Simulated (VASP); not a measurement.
A run of VASP 6.6.1 is set up as follows.

INCAR

```
SYSTEM = LuSi2Os2
ALGO     = Fast           ! electronic algorithm
EDIFF    = 1E-6           ! SCF threshold, eV
ENCUT    = 520            ! plane-wave cutoff, eV
GGA      = PE             ! functional
ISIF     = 2              ! what is computed and relaxed
ISMEAR   = -1             ! smearing method
LASPH    = .True.         ! aspherical terms in the spheres
LCHARG   = .False.        ! write CHGCAR
LREAL    = .False.        ! projectors in reciprocal space
LWAVE    = .False.        ! write WAVECAR
NBANDS   = 32             ! bands
NELM     = 80             ! most SCF steps
PREC     = Accurate       ! precision mode
SIGMA    = 0.1            ! smearing width, eV
```

Contents of KPOINTS:

```
k-points
0
Gamma
  4 3 2
  0 0 0
```

The input POSCAR:

```
LuSi2Os2
1.0
    4.1430110000      0.0000000000      0.0000000000
    2.0871290000      5.2303480000      0.0000000000
    0.0000000000      0.0000000000     12.5826730000
Os Lu Si
2 1 2
Direct
    0.1230069694      0.6838105227      0.2059606890
    0.7395432712      0.5562866945      0.0463442863
    0.8579250730      0.2730458853      0.2446612099
    0.3054456081      0.3553778831      0.0638959623
    0.5154569122      0.8916724088      0.1526227376
```

Potentials or basis: VASP PAW PBE potentials, release 64 (Os, Lu, Si).

Run with:

```bash
$ cat potpaw_PBE.64/Os/POTCAR potpaw_PBE.64/Lu/POTCAR potpaw_PBE.64/Si/POTCAR > POTCAR
$ mpirun -np 1 vasp_std > vasp.out
```

(1) Estimate the band gap on the k mesh.

(2) Estimate the largest force.

## Answers

(1) none (metal or under the smearing width).

(2) 2.944 eV/Å.

Caveat: the k mesh is coarse (spacing up to 0.41 Å⁻¹), so the values aren't converged.

Timing: the PBE single point behind this (5 atoms in its input) needed 5.9 min (wall time) on one MPI rank of Intel Xeon Platinum 8488C (Sapphire Rapids). The host was shared, so the time is rough.
